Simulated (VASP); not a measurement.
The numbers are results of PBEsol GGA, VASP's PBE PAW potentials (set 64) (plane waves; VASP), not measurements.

VASP input:

**POSCAR**
```
AlN
1
    1.5566497979    -2.6961965337     0.0000000000
    1.5566497979     2.6961965337     0.0000000000
    0.0000000000     0.0000000000     4.9837267432
Al N
2 2
Direct
  0.6666670000   0.3333330000   0.4705121137
  0.3333330000   0.6666670000  -0.0294878863
  0.6666670000   0.3333330000   0.9114878863
  0.3333330000   0.6666670000   0.4114878863
```

### KPOINTS
```
Automatic mesh
0
Gamma
9 9 5
0 0 0
```

### INCAR
```
LREAL = .FALSE.   ! projection in real space or not
ENCUT = 520
ISIF = 2   ! forces and stress, cell fixed
ISMEAR = 0
LCALCPOL = .TRUE.
ALGO = Normal   ! blocked Davidson
SYSTEM = AlN
GGA = PS   ! PBEsol
EDIFF = 1E-7
LASPH = .TRUE.
PREC = Accurate
SIGMA = 0.01   ! width (eV)
LCHARG = .FALSE.
LWAVE = .FALSE.
DIPOL = 0.123 0.137 0.151
NELM = 100   ! most electronic steps
```

POTCAR, in this order: Al N (PBE.64 set). Program: vasp_std.

What VASP printed:

### OUTCAR
```
 ion  position               nearest neighbor table
   1  0.667  0.333  0.471-   4 1.82   4 1.82   4 1.82   3 2.20   2 3.07   2 3.07   2 3.07   2 3.07
                             2 3.07   2 3.07
   2  0.333  0.667  0.971-   3 1.82   3 1.82   3 1.82   4 2.20   1 3.07   1 3.07   1 3.07   1 3.07
                             1 3.07   1 3.07
   3  0.667  0.333  0.911-   2 1.82   2 1.82   2 1.82   1 2.20
   4  0.333  0.667  0.411-   1 1.82   1 1.82   1 1.82   2 2.20
  LATTYP: Found a hexagonal cell.
 ALAT       =     3.1132995907
 C/A-ratio  =     1.6007861107
 Subroutine PRICEL returns:
 Original cell was already a primitive cell.
 Subroutine GETGRP returns: Found 12 space group operations
The static configuration has the point symmetry C_3v.
 The point group associated with its full space group is C_6v.
The dynamic configuration has the point symmetry C_3v.
 Subroutine INISYM returns: Found 12 space group operations
 Subroutine IBZKPT returns following result:
 Found     36 irreducible k-points:

 Following reciprocal coordinates:
            Coordinates               Weight
  0.000000  0.000000  0.000000      1.000000
  0.111111 -0.000000  0.000000      6.000000
  0.222222 -0.000000  0.000000      6.000000
  0.333333 -0.000000  0.000000      6.000000
  0.444444 -0.000000  0.000000      6.000000
  0.111111  0.111111  0.000000      6.000000
  0.222222  0.111111  0.000000     12.000000
  0.333333  0.111111  0.000000     12.000000
  0.444444  0.111111  0.000000      6.000000
  0.222222  0.222222  0.000000      6.000000
  0.333333  0.222222  0.000000     12.000000
  0.333333  0.333333  0.000000      2.000000
  0.000000  0.000000  0.200000      2.000000
  0.111111 -0.000000  0.200000     12.000000
  0.222222 -0.000000  0.200000     12.000000
  0.333333 -0.000000  0.200000     12.000000
  0.444444 -0.000000  0.200000     12.000000
  0.111111  0.111111  0.200000     12.000000
...
```

**OSZICAR**
```
       N       E                     dE             d eps       ncg     rms          rms(c)
DAV:   1     0.522471709974E+02    0.52247E+02   -0.76690E+03   864   0.120E+03
DAV:   2    -0.314679457191E+02   -0.83715E+02   -0.78344E+02  1280   0.224E+02
DAV:   3    -0.353879789618E+02   -0.39200E+01   -0.39034E+01  1136   0.532E+01
DAV:   4    -0.354204388085E+02   -0.32460E-01   -0.32453E-01   996   0.556E+00
DAV:   5    -0.354209365538E+02   -0.49775E-03   -0.49772E-03  1112   0.696E-01    0.121E+01
DAV:   6    -0.307860205513E+02    0.46349E+01   -0.16397E+01  1044   0.307E+01    0.439E+00
DAV:   7    -0.307578865614E+02    0.28134E-01   -0.65944E-01   948   0.621E+00    0.289E+00
DAV:   8    -0.307247041457E+02    0.33182E-01   -0.85413E-02  1024   0.297E+00    0.452E-01
DAV:   9    -0.307198846278E+02    0.48195E-02   -0.19352E-02  1112   0.103E+00    0.240E-01
DAV:  10    -0.307201716204E+02   -0.28699E-03   -0.11512E-03   984   0.275E-01    0.116E-01
DAV:  11    -0.307201229054E+02    0.48715E-04   -0.12993E-04  1100   0.102E-01    0.196E-02
DAV:  12    -0.307201237160E+02   -0.81065E-06   -0.34896E-06   996   0.184E-02    0.610E-03
DAV:  13    -0.307201234785E+02    0.23747E-06   -0.12933E-06  1068   0.905E-03    0.931E-04
DAV:  14    -0.307201234695E+02    0.90603E-08   -0.50344E-08   536   0.231E-03
   1 F= -.30720123E+02 E0= -.30720123E+02  d E =-.119957E-69
```

OUTCAR:
```
------------------------ aborting loop because EDIFF is reached ----------------------------------------
  FORCE on cell =-STRESS in cart. coord.  units (eV):
  Direction    XX          YY          ZZ          XY          YZ          ZX
  --------------------------------------------------------------------------------------
  Total        3.3655929      3.3655929     -3.0877115      0.0000000      0.0000000      0.0000000
  in kB      128.8977945    128.8977940   -118.2552999      0.0000000      0.0000000      0.0000000
  external PRESSURE =      46.5134295 kB  Pullay stress =       0.0000000 kB
  volume of cell :       41.83
      direct lattice vectors                 reciprocal lattice vectors
     1.556649798 -2.696196534  0.000000000     0.321202624 -0.185446422  0.000000000
     1.556649798  2.696196534  0.000000000     0.321202624  0.185446422  0.000000000
     0.000000000  0.000000000  4.983726743     0.000000000  0.000000000  0.200653056
 POSITION                                       TOTAL-FORCE (eV/Angst)
 -----------------------------------------------------------------------------------
      1.55665     -0.89873      2.34490        -0.000000      0.000000      1.330561
      1.55665      0.89873      4.83677        -0.000000     -0.000000      1.330561
      1.55665     -0.89873      4.54261         0.000000      0.000000     -1.330561
      1.55665      0.89873      2.05074         0.000000     -0.000000     -1.330561
 -----------------------------------------------------------------------------------
    total drift:                                0.000000      0.000887      0.000224
  FREE ENERGIE OF THE ION-ELECTRON SYSTEM (eV)
  ---------------------------------------------------
  free  energy   TOTEN  =       -30.7201234695 eV

  energy  without entropy=      -30.7201234695  energy(sigma->0) =      -30.72012347

            Ionic dipole moment: p[ion]=(    -6.47566    -0.60395     2.60126 ) |e| Angst

 Total electronic dipole moment: p[elc]=(    -0.00000     0.00001    -2.83877 ) |e| Angst
```
(Selected blocks of OUTCAR.)

The compound is AlN in the wurtzite structure. It was relaxed first.
